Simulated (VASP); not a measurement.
Level of theory: PBEsol GGA, VASP's PBE PAW potentials (set 64) (plane waves; VASP 6.6.1). For the alloy's cell: Settings: 520 eV cut-off, 11×11×3 Γ-centred mesh, tetrahedra with Blöchl corrections, potentials In_d N Ga_d.

```csv
end member,E (eV/atom),V (Å³/atom),gap (eV)
GaN (wurtzite),-6.5671,11.36,1.91
InN (wurtzite),-5.7896,15.48,0.00
```

An ordered cell with a fraction 0.75 of the second end member relaxes to

```xyz
8
Lattice="1.7242 -2.9863 0.0000 1.7242 2.9863 0.0000 0.0000 0.0000 11.2346" Properties=species:S:1:pos:R:3 pbc="T T T"
In     1.7242    -0.9954     2.9142
In     1.7242     0.9954    11.2341
In     1.7242    -0.9954     8.3219
N      1.7242    -0.9954     5.0920
N      1.7242     0.9954     2.1519
N      1.7242    -0.9954    10.4743
N      1.7242     0.9954     7.5743
Ga     1.7242     0.9954     5.6465
```

Unless said otherwise, spin-orbit coupling is left out, though it shifts the bands of the heavy elements here.

Estimate the mixing energy, the deviation from a linear volume and the gap.

Its energy is -5.9275 eV/atom, so the mixing energy is 56 meV/atom. The volume of 14.46 Å³/atom lies +0.1 % from the linear mean. The cell is without a gap at this level.
